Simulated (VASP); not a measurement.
All values below come from PBE GGA, VASP's PBE PAW potentials (set 64) (plane waves; VASP).

The input files of a VASP run:

INCAR:
```
LREAL = Auto   ! projection in real space or not
ALGO = Fast
LASPH = T
SIGMA = 0.1
EDIFF = 1E-5   ! SCF stop (eV)
LCHARG = F
ENCUT = 400
NELM = 100   ! most electronic steps
LWAVE = F
SYSTEM = Al32O
NELMIN = 4
ISMEAR = 1
ISIF = 2   ! forces and stress, cell fixed
PREC = Normal
IBRION = 2   ! conjugate gradients
GGA = PE
EDIFFG = -0.03   ! ionic stop
ISYM = 0
NSW = 60   ! most ionic steps
```

KPOINTS:
```
Regular mesh
0
Monkhorst-Pack
2 2 2
0 0 0
```

### POSCAR
```
Al32O
1
    8.0715331279    -0.0000000000    -0.0000000000
   -0.0000000000     8.0715331279     0.0000000000
    0.0000000000     0.0000000000     8.0715331279
Al O
32 1
Direct
  0.5003760000   0.0015420000  -0.0015490000
  0.7500800000   0.2529110000   0.0029360000
  0.7472270000  -0.0021690000   0.2466780000
 -0.0004380000  -0.0034820000  -0.0003200000
  0.2511050000   0.2483590000   0.0013060000
  0.5006730000   0.4964740000   0.0004360000
  0.7482170000   0.7493710000  -0.0016040000
  0.2514310000  -0.0004410000   0.2474580000
  0.5003310000   0.2520760000   0.2485660000
  0.7479400000   0.4991700000   0.2532320000
  0.5035260000   0.0012770000   0.5029840000
  0.7525610000   0.2490960000   0.4969790000
  0.7511360000   0.0004280000   0.7489750000
 -0.0020370000   0.4993080000  -0.0002300000
  0.2482910000   0.7484580000  -0.0003130000
  0.0026710000   0.2506390000   0.2483960000
  0.2483550000   0.4996640000   0.2478180000
  0.4977880000   0.7501040000   0.2469420000
 -0.0001220000  -0.0010210000   0.5015380000
  0.2518280000   0.2514160000   0.5014010000
  0.4990640000   0.5012450000   0.4988140000
  0.7505390000   0.7487100000   0.4995940000
  0.2467520000  -0.0019060000   0.7534930000
  0.4980040000   0.2514180000   0.7511150000
  0.7516590000   0.4998150000   0.7507160000
 -0.0032080000   0.7468340000   0.2477700000
 -0.0025790000   0.4970380000   0.4972540000
  0.2503950000   0.7476880000   0.5033490000
  0.0013450000   0.2503040000   0.7515350000
  0.2482510000   0.5031610000   0.7525130000
  0.5016760000   0.7498540000   0.7525340000
  0.0018130000   0.7511880000   0.7530660000
  0.5009900000   0.2490070000   0.5003910000
```

POTCAR, in this order: Al O (PBE.64 set). Program: vasp_std.

Output

File OSZICAR:
```
...
RMM:   5    -0.127280609377E+03   -0.19861E-04   -0.59791E-04   613   0.782E-02    0.436E-02
RMM:   6    -0.127280594466E+03    0.14910E-04   -0.29089E-04   571   0.476E-02    0.169E-02
RMM:   7    -0.127280594905E+03   -0.43847E-06   -0.29330E-05   379   0.195E-02
  38 F= -.12728059E+03 E0= -.12726714E+03  d E =-.657535E-01
       N       E                     dE             d eps       ncg     rms          rms(c)
DAV:   1    -0.127292741941E+03   -0.12147E-01   -0.93946E-01   568   0.358E+00    0.317E-01
RMM:   2    -0.127295565586E+03   -0.28236E-02   -0.58939E-02   579   0.758E-01    0.172E-01
RMM:   3    -0.127295205988E+03    0.35960E-03   -0.57513E-03   599   0.270E-01    0.981E-02
RMM:   4    -0.127295181994E+03    0.23994E-04   -0.11947E-03   605   0.119E-01    0.708E-02
RMM:   5    -0.127295193830E+03   -0.11836E-04   -0.33286E-04   608   0.581E-02    0.327E-02
RMM:   6    -0.127295185702E+03    0.81278E-05   -0.15667E-04   510   0.351E-02    0.119E-02
RMM:   7    -0.127295186045E+03   -0.34270E-06   -0.16091E-05   336   0.147E-02
  39 F= -.12729519E+03 E0= -.12728185E+03  d E =-.803446E-01
       N       E                     dE             d eps       ncg     rms          rms(c)
DAV:   1    -0.127318796408E+03   -0.23611E-01   -0.20149E+00   544   0.534E+00    0.314E-01
RMM:   2    -0.127326397566E+03   -0.76012E-02   -0.92705E-02   594   0.919E-01    0.205E-01
RMM:   3    -0.127326008334E+03    0.38923E-03   -0.87273E-03   628   0.324E-01    0.131E-01
RMM:   4    -0.127325794375E+03    0.21396E-03   -0.24919E-03   608   0.158E-01    0.588E-02
RMM:   5    -0.127325792510E+03    0.18657E-05   -0.48668E-04   614   0.698E-02    0.294E-02
RMM:   6    -0.127325796216E+03   -0.37064E-05   -0.94311E-05   484   0.316E-02
  40 F= -.12732580E+03 E0= -.12731204E+03  d E =-.306102E-01
       N       E                     dE             d eps       ncg     rms          rms(c)
DAV:   1    -0.127328431084E+03   -0.26386E-02   -0.83981E-01   560   0.343E+00    0.200E-01
RMM:   2    -0.127331439445E+03   -0.30084E-02   -0.36956E-02   595   0.587E-01    0.127E-01
RMM:   3    -0.127331311678E+03    0.12777E-03   -0.35912E-03   627   0.209E-01    0.806E-02
RMM:   4    -0.127331240565E+03    0.71113E-04   -0.95033E-04   606   0.988E-02    0.393E-02
RMM:   5    -0.127331240759E+03   -0.19408E-06   -0.19646E-04   593   0.445E-02    0.189E-02
RMM:   6    -0.127331241815E+03   -0.10555E-05   -0.38786E-05   411   0.203E-02
  41 F= -.12733124E+03 E0= -.12731728E+03  d E =-.360558E-01
       N       E                     dE             d eps       ncg     rms          rms(c)
DAV:   1    -0.127340004224E+03   -0.87635E-02   -0.21739E+00   544   0.544E+00    0.333E-01
RMM:   2    -0.127347397963E+03   -0.73937E-02   -0.90876E-02   598   0.918E-01    0.153E-01
RMM:   3    -0.127347482095E+03   -0.84132E-04   -0.92273E-03   634   0.335E-01    0.101E-01
RMM:   4    -0.127347432345E+03    0.49750E-04   -0.18091E-03   625   0.139E-01    0.639E-02
RMM:   5    -0.127347423864E+03    0.84806E-05   -0.36855E-04   603   0.622E-02    0.247E-02
RMM:   6    -0.127347427100E+03   -0.32361E-05   -0.66930E-05   441   0.267E-02
  42 F= -.12734743E+03 E0= -.12733280E+03  d E =-.161853E-01
       N       E                     dE             d eps       ncg     rms          rms(c)
DAV:   1    -0.127347547801E+03   -0.12394E-03   -0.11431E-01   640   0.125E+00    0.755E-02
RMM:   2    -0.127347960594E+03   -0.41279E-03   -0.50809E-03   601   0.216E-01    0.378E-02
RMM:   3    -0.127347962816E+03   -0.22228E-05   -0.50484E-04   636   0.785E-02    0.272E-02
RMM:   4    -0.127347958374E+03    0.44420E-05   -0.10199E-04   509   0.333E-02    0.165E-02
RMM:   5    -0.127347958138E+03    0.23625E-06   -0.24837E-05   390   0.161E-02
  43 F= -.12734796E+03 E0= -.12733324E+03  d E =-.167163E-01
       N       E                     dE             d eps       ncg     rms          rms(c)
DAV:   1    -0.127348990791E+03   -0.10324E-02   -0.74507E-01   544   0.309E+00    0.179E-01
RMM:   2    -0.127351738553E+03   -0.27478E-02   -0.32577E-02   606   0.499E-01    0.757E-02
RMM:   3    -0.127351842148E+03   -0.10359E-03   -0.32954E-03   637   0.189E-01    0.589E-02
RMM:   4    -0.127351808140E+03    0.34008E-04   -0.65436E-04   624   0.792E-02    0.257E-02
RMM:   5    -0.127351809226E+03   -0.10864E-05   -0.12343E-04   497   0.351E-02    0.108E-02
RMM:   6    -0.127351810194E+03   -0.96803E-06   -0.13450E-05   350   0.129E-02
  44 F= -.12735181E+03 E0= -.12733700E+03  d E =-.385206E-02
       N       E                     dE             d eps       ncg     rms          rms(c)
DAV:   1    -0.127351809351E+03   -0.12517E-06   -0.52374E-03   640   0.260E-01    0.149E-02
RMM:   2    -0.127351829513E+03   -0.20162E-04   -0.23933E-04   539   0.429E-02    0.687E-03
RMM:   3    -0.127351830331E+03   -0.81791E-06   -0.25443E-05   393   0.164E-02    0.553E-03
RMM:   4    -0.127351830002E+03    0.32876E-06   -0.57161E-06   286   0.729E-03
  45 F= -.12735183E+03 E0= -.12733701E+03  d E =-.387186E-02
       N       E                     dE             d eps       ncg     rms          rms(c)
DAV:   1    -0.127353127133E+03   -0.12968E-02   -0.16594E-01   552   0.150E+00    0.102E-01
RMM:   2    -0.127353676331E+03   -0.54920E-03   -0.83670E-03   596   0.274E-01    0.540E-02
RMM:   3    -0.127353661775E+03    0.14557E-04   -0.83491E-04   630   0.100E-01    0.329E-02
RMM:   4    -0.127353652805E+03    0.89693E-05   -0.17688E-04   580   0.444E-02    0.191E-02
RMM:   5    -0.127353652689E+03    0.11670E-06   -0.42285E-05   436   0.210E-02
  46 F= -.12735365E+03 E0= -.12733884E+03  d E =-.182269E-02
       N       E                     dE             d eps       ncg     rms          rms(c)
DAV:   1    -0.127353712656E+03   -0.59851E-04   -0.16396E-02   592   0.470E-01    0.306E-02
RMM:   2    -0.127353760645E+03   -0.47989E-04   -0.75333E-04   593   0.835E-02    0.159E-02
RMM:   3    -0.127353761167E+03   -0.52194E-06   -0.80643E-05   514   0.316E-02    0.106E-02
RMM:   4    -0.127353760898E+03    0.26857E-06   -0.17876E-05   386   0.142E-02
  47 F= -.12735376E+03 E0= -.12733897E+03  d E =-.193090E-02
       N       E                     dE             d eps       ncg     rms          rms(c)
DAV:   1    -0.127353923213E+03   -0.16205E-03   -0.54204E-02   568   0.864E-01    0.552E-02
RMM:   2    -0.127354217409E+03   -0.29420E-03   -0.34661E-03   606   0.168E-01    0.443E-02
RMM:   3    -0.127354192768E+03    0.24641E-04   -0.26087E-04   597   0.548E-02    0.301E-02
RMM:   4    -0.127354177827E+03    0.14941E-04   -0.10828E-04   494   0.304E-02    0.106E-02
RMM:   5    -0.127354177339E+03    0.48813E-06   -0.14807E-05   334   0.126E-02
  48 F= -.12735418E+03 E0= -.12733937E+03  d E =-.416441E-03
       N       E                     dE             d eps       ncg     rms          rms(c)
DAV:   1    -0.127354177651E+03    0.17578E-06   -0.31141E-06   416   0.607E-03    0.351E-03
RMM:   2    -0.127354177695E+03   -0.43115E-07   -0.48884E-07   135   0.268E-03    0.236E-03
RMM:   3    -0.127354177741E+03   -0.46700E-07   -0.43311E-08    51   0.189E-03    0.585E-04
RMM:   4    -0.127354177757E+03   -0.15826E-07    0.52132-140    28   0.178E-03
  49 F= -.12735418E+03 E0= -.12733937E+03  d E =-.416859E-03
       N       E                     dE             d eps       ncg     rms          rms(c)
DAV:   1    -0.127354453256E+03   -0.27551E-03   -0.13876E-02   576   0.427E-01    0.355E-02
RMM:   2    -0.127354468939E+03   -0.15682E-04   -0.60849E-04   594   0.806E-02    0.152E-02
RMM:   3    -0.127354468924E+03    0.14892E-07   -0.74338E-05   543   0.318E-02    0.934E-03
RMM:   4    -0.127354469537E+03   -0.61343E-06   -0.18088E-05   377   0.143E-02
  50 F= -.12735447E+03 E0= -.12733965E+03  d E =-.291780E-03
```

OUTCAR:
```
------------------------ aborting loop because EDIFF is reached ----------------------------------------
  FORCE on cell =-STRESS in cart. coord.  units (eV):
  Direction    XX          YY          ZZ          XY          YZ          ZX
  --------------------------------------------------------------------------------------
  Total        5.2177366      5.2270560      5.2221915     -0.0324889     -0.0441325      0.0802760
  in kB       15.8973462     15.9257404     15.9109195     -0.0989867     -0.1344624      0.2445841
  external PRESSURE =      15.9113354 kB  Pullay stress =       0.0000000 kB
  volume of cell :      525.86
      direct lattice vectors                 reciprocal lattice vectors
     8.071533128  0.000000000  0.000000000     0.123892200  0.000000000  0.000000000
     0.000000000  8.071533128  0.000000000     0.000000000  0.123892200  0.000000000
     0.000000000  0.000000000  8.071533128     0.000000000  0.000000000  0.123892200
 POSITION                                       TOTAL-FORCE (eV/Angst)
 -----------------------------------------------------------------------------------
      3.99146      0.01629      8.05135         0.000101     -0.003250      0.001242
      6.03106      2.05598      8.05021         0.004094      0.003355      0.000789
      6.03240      0.01649      1.97824         0.001533      0.000020     -0.002606
      8.04509      0.04628      8.05037         0.006518      0.001293     -0.002914
      1.97612      2.02770      8.05375        -0.001125      0.000029     -0.005439
      4.02210      4.07123      8.04990         0.001018      0.002580      0.001185
      6.00310      6.07416      8.04865         0.003402     -0.000816      0.003726
      1.97727      0.04482      1.98155        -0.000857     -0.000125     -0.003105
      3.99284      2.05679      1.97987         0.002896     -0.001298     -0.001669
      6.00585      4.07074      1.97974        -0.000814      0.005669     -0.003993
      3.92064      8.01485      3.92158         0.003331     -0.003137      0.004965
      6.10712      2.13306      3.92453        -0.003749     -0.015449      0.005818
      6.10420      8.01463      6.10383        -0.002896      0.005094      0.000244
      8.06112      4.08525      8.06216         0.000765     -0.004477      0.001344
      1.96520      6.06084      8.06291         0.005308     -0.003044      0.002333
      8.04725      2.02835      1.97991         0.000672     -0.001121     -0.001435
      1.96843      4.08199      1.96861        -0.007672      0.003289     -0.002233
      4.02251      6.07133      1.97967        -0.001151      0.001138     -0.004016
      8.04788      0.01702      3.99416         0.005226     -0.002040     -0.002304
      1.97721      2.05685      3.99650        -0.002246     -0.000840     -0.002656
      3.99432      4.07270      3.99598        -0.000422      0.001335     -0.000923
      6.03466      6.07239      3.99253        -0.000490     -0.002492      0.000861
      1.97591      0.01485      6.03696        -0.002901      0.003436     -0.002844
      3.91815      2.12530      6.11094         0.012503     -0.002977     -0.005456
      6.03444      4.07283      6.03573        -0.000571      0.002159     -0.000840
      8.06156      6.06054      1.96517        -0.001648     -0.001999      0.008367
      8.05143      4.07339      4.02306        -0.002249      0.002369      0.002030
      1.97836      6.07246      4.02396        -0.004222      0.000946     -0.001351
      8.04926      2.05648      6.03587        -0.001906      0.004350      0.001435
      1.98024      4.07056      6.00730        -0.006579      0.003705      0.000821
      3.99329      6.07154      6.03341        -0.002961     -0.001386      0.005843
      8.04908      6.07278      6.00523        -0.002373      0.002117      0.002156
      5.01167      1.03826      5.01325        -0.000534      0.001568      0.000626
 -----------------------------------------------------------------------------------
    total drift:                               -0.024427      0.022301     -0.041138
  FREE ENERGIE OF THE ION-ELECTRON SYSTEM (eV)
  ---------------------------------------------------
  free  energy   TOTEN  =      -127.3544695373 eV

  energy  without entropy=     -127.3100199926  energy(sigma->0) =     -127.33965302

 reached required accuracy - stopping structural energy minimisation
```
(Selected blocks of OUTCAR.)

### CONTCAR
```
Al32O
   1.00000000000000
     8.0715331279000004    0.0000000000000000    0.0000000000000000
     0.0000000000000000    8.0715331279000004    0.0000000000000000
     0.0000000000000000    0.0000000000000000    8.0715331279000004
  Al              O
    32     1
Direct
     0.4945104577221258    0.0020186124215274    0.9974998158255707
     0.7472015128931436    0.2547204014208206    0.9973580818877398
     0.7473675827032694    0.0020432755657855    0.2450880180432975
     0.9967238873139236    0.0057340404117512    0.9973775659053232
     0.2448260970931365    0.2512161728465808    0.9977966357364250
     0.4983066959074504    0.5043938896600895    0.9973196352871514
     0.7437378302447544    0.7525410778845887    0.9971646838842269
     0.2449686265899897    0.0055532155547335    0.2454983653950321
     0.4946813696191545    0.2548201282170051    0.2452898752159741
     0.7440781447383750    0.5043333514140730    0.2452745257725026
     0.4857361419662736    0.9929769029522855    0.4858534469841332
     0.7566243754569433    0.2642692105908213    0.4862188244266760
     0.7562622185453221    0.9929495953347398    0.7562173180719836
     0.9987097462501608    0.5061306994845391    0.9988384401017787
     0.2434731334035901    0.7508905810962062    0.9989315736127862
     0.9969917719532578    0.2512970776308156    0.2452959806408463
     0.2438734220997860    0.5057261716827767    0.2438952281015304
     0.4983582075205079    0.7521909547328945    0.2452655560704550
     0.9970695887331200    0.0021091193894801    0.4948457111118750
     0.2449610167646715    0.2548282062866840    0.4951357186523582
     0.4948653810387836    0.5045755725703757    0.4950704697295426
     0.7476477043890710    0.7523217641019601    0.4946432723996850
     0.2447997426926636    0.0018400749231363    0.7479317713229382
     0.4854282208022386    0.2633075161437735    0.7570983680955315
     0.7476198025158994    0.5045913613634351    0.7477803483323985
     0.9987641955222970    0.7508531693558759    0.2434697488794359
     0.9975096044271704    0.5046617505403761    0.4984252136388263
     0.2451035775050331    0.7523299390349687    0.4985366425104439
     0.9972402985786463    0.2547822730707547    0.7477977138520702
     0.2453366637313476    0.5043111423348950    0.7442581875630909
     0.4947379299601941    0.7522170461339227    0.7474923555598473
     0.9972185194706081    0.7523698854618964    0.7440010076065058
     0.6209065318470998    0.1286318203864230    0.6211028997820061
```

At this cut-off the stress carries a Pulay error, which pulls relaxed volumes low.

The cell is a supercell with a defect, built from Al (fcc): an O interstitial, which starts near an octahedral site and relaxes into a tetrahedral one. The run is not spin-polarised, so no state with unpaired spins was tried.
